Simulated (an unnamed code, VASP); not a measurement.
**CaBrCl in VASP and in the unnamed code**

```xyz
3
Lattice="4.1386 0.0000 0.0000 -2.0693 3.5841 0.0000 0.0000 0.0000 32.0000" Properties=species:S:1:pos:R:3 pbc="T T T"
Ca    0.0000    0.0000   16.0825
Cl    0.0000    2.3894   17.4596
Br    2.0693    1.1947   14.4579
```

The cell was built by a generator and needn't be a form met in nature.

Alike in both runs: functional PBE; dispersion D3(BJ); k mesh 6 × 6 × 1; occupations gaussian, width 0.02 eV; no spin polarisation.

The unnamed code relaxed the structure, and its values are those at the end. VASP's run is a single point on that final structure, the one shown.

|  | VASP | unnamed code |
| --- | --- | --- |
| version | VASP 6.6.1 | unnamed code |
| potentials or method | VASP PAW PBE potentials, release 64 (Ca_sv, Cl, Br) | scalar-relativistic, plane waves, PAW |
| plane-wave cutoff (eV) | 520 | 420 |
| valence electrons in the cell | 24 | 24 |

|  | VASP | unnamed code | unnamed code less VASP |
| --- | --- | --- | --- |
| gap on the k mesh at the Fermi level (eV) | 5.13 | 5.13 | -0.003 |
| least direct gap on the mesh (eV) | 5.51 | 5.52 | +0.004 |
| rms of the force components (eV/Å) | 0.008 | 0.000 | -0.0078 |

The unnamed code warned: «xc_potential_rough_in_thin_density».

PBE gaps usually lie below the measured ones, often by a third to a half.
